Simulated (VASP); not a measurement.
A convergence study with VASP on MgH2 (rutile): a few settings are varied, all else stays as given below, so the limit is that of these other settings. The cell's lengths are 1 % over those of the tabulated start and one atom is moved, so it is off equilibrium.

```xyz
6
Lattice="4.5652 0.0000 0.0000 0.0000 4.5652 0.0000 0.0000 0.0000 3.0502" Properties=species:S:1:pos:R:3 pbc="T T T"
Mg     0.0000     0.0000     0.0000
Mg     2.2826     2.2826     1.5251
H      1.3878     1.3878     0.0000
H      3.6704     0.8948     1.5251
H      0.8948     3.6704     1.5251
H      3.2380     3.1774     0.0000
```

These are PBE GGA, VASP's PBE PAW potentials (set 64) (plane waves; VASP) values and carry that method's errors. The last row used: 550 eV cut-off, 4×4×6 Γ-centred mesh, Gaussian smearing of 0.050 eV, potentials Mg H.

| setting | E (eV/atom) | pressure (GPa) | largest force (eV/Å) | electronic steps |
|---|---|---|---|---|
| ALGO = Normal, EDIFF = 1E-2 | -2.9388 | -1.72 | 0.271 | 8 |
| ALGO = Normal, EDIFF = 1E-3 | -2.9387 | -1.88 | 0.269 | 9 |
| ALGO = Normal, EDIFF = 1E-4 | -2.9387 | -1.90 | 0.270 | 10 |
| ALGO = Normal, EDIFF = 1E-5 | -2.9387 | -1.88 | 0.270 | 11 |
| ALGO = Normal, EDIFF = 1E-6 | -2.9387 | -1.89 | 0.270 | 12 |
| ALGO = Normal, EDIFF = 1E-7 | -2.9387 | -1.89 | 0.270 | 12 |
| ALGO = Normal, EDIFF = 1E-8 | -2.9387 | -1.89 | 0.270 | 14 |
| ALGO = Normal, EDIFF = 1E-9 | -2.9387 | -1.89 | 0.270 | 16 |
| ALGO = Fast, EDIFF = 1E-2 | -2.9387 | -1.87 | 0.270 | 9 |
| ALGO = Fast, EDIFF = 1E-3 | -2.9387 | -1.91 | 0.271 | 10 |
| ALGO = Fast, EDIFF = 1E-4 | -2.9387 | -1.88 | 0.271 | 11 |
| ALGO = Fast, EDIFF = 1E-5 | -2.9387 | -1.89 | 0.270 | 12 |
| ALGO = Fast, EDIFF = 1E-6 | -2.9387 | -1.88 | 0.270 | 13 |
| ALGO = Fast, EDIFF = 1E-7 | -2.9387 | -1.89 | 0.270 | 14 |
| ALGO = Fast, EDIFF = 1E-8 | -2.9387 | -1.89 | 0.270 | 17 |
| ALGO = Fast, EDIFF = 1E-9 | -2.9387 | -1.89 | 0.270 | 20 |
| ALGO = All, EDIFF = 1E-2 | -2.9386 | -1.92 | 0.261 | 9 |
| ALGO = All, EDIFF = 1E-3 | -2.9387 | -1.89 | 0.272 | 10 |
| ALGO = All, EDIFF = 1E-4 | -2.9387 | -1.88 | 0.270 | 11 |
| ALGO = All, EDIFF = 1E-5 | -2.9387 | -1.89 | 0.270 | 12 |
| ALGO = All, EDIFF = 1E-6 | -2.9387 | -1.89 | 0.270 | 13 |
| ALGO = All, EDIFF = 1E-7 | -2.9387 | -1.89 | 0.270 | 14 |
| ALGO = All, EDIFF = 1E-8 | -2.9387 | -1.89 | 0.270 | 16 |
| ALGO = All, EDIFF = 1E-9 | -2.9387 | -1.89 | 0.270 | 16 |

Left out are rungs that failed or repeat a setting and relaxations that didn't move; long series are thinned to 24 rows.

The compound is MgH2 in the rutile structure. The cell was not relaxed at this level, it is distorted from the ideal structure.
